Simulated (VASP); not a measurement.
**NaAlSi: single point with PBE**

Slab: NaAlSi, a slab with vacuum.

```
Al Si Na
1.0
    -4.15881    0.00000    0.00000
    -0.14190    7.62135    0.00000
     0.00000    0.00000  -12.58984
Al Si Na
2 2 2
Direct
  0.26960 0.01540 0.90157
  0.72892 0.03642 0.76368
  0.72349 0.81133 0.91102
  0.26983 0.24200 0.74268
  0.72841 0.37120 0.93589
  0.33333 0.64537 0.74477
```

The cell was built by a generator and needn't be a form met in nature.

```json
{"Program": "VASP 6.6.1", "Task": "single point", "Functional": "PBE", "Potentials or basis": "VASP PAW PBE potentials, release 64 (Al, Si, Na_pv)", "Cutoff": "520 eV", "k mesh": "4 × 2 × 2", "Occupations": "fermi-dirac, width 0.1 eV", "Spin": "no spin polarisation", "Dipole correction": "no", "Further INCAR settings": "ALGO = Normal; EDIFF = 1e-07; NBANDS = 23"}
```

```json
{
  "Largest force": "1.309 eV/Å",
  "Band gap on the k mesh": "none (metal or under the smearing width)"
}
```

Forces on the atoms (eV/Å):
```
Al   1.306 -0.004  0.089
Al  -1.138  0.273  0.246
Si  -1.009 -0.007  0.042
Si   0.716 -0.326 -0.564
Na  -0.100  0.169  0.172
Na   0.225 -0.105  0.015
```

Levels at points of the mesh, in eV from the Fermi level:
| k point | band 12 | band 13 | band 14 | band 15 | band 16 | band 17 |
| --- | --- | --- | --- | --- | --- | --- |
| (0.00, 0.00, 0.00) | -1.54 | -1.03 | -0.21 | 0.13 | 0.81 | 1.68 |
| (0.50, 0.00, 0.00) | -1.79 | -1.59 | -1.29 | 0.28 | 0.85 | 1.87 |
| (0.00, 0.50, 0.00) | -1.37 | -1.14 | 0.08 | 0.08 | 0.83 | 1.21 |
| (0.50, 0.50, 0.00) | -1.81 | -1.47 | -1.38 | 0.63 | 1.25 | 1.61 |
| (0.00, 0.00, 0.50) | -1.54 | -1.04 | -0.20 | 0.13 | 0.81 | 1.67 |
| (0.50, 0.00, 0.50) | -1.79 | -1.59 | -1.29 | 0.28 | 0.85 | 1.87 |
| (0.00, 0.50, 0.50) | -1.37 | -1.14 | 0.08 | 0.08 | 0.83 | 1.22 |
| (0.50, 0.50, 0.50) | -1.81 | -1.47 | -1.38 | 0.63 | 1.25 | 1.61 |

It took 3.1 min on 1 thread of Intel(R) Xeon(R) Platinum 8259CL CPU @ 2.50GHz (Skylake/Cascade Lake), with other jobs on the host, peak memory 0.49 GiB.

Caveat: the k mesh is coarse (spacing up to 0.41 Å⁻¹), so the values aren't converged.
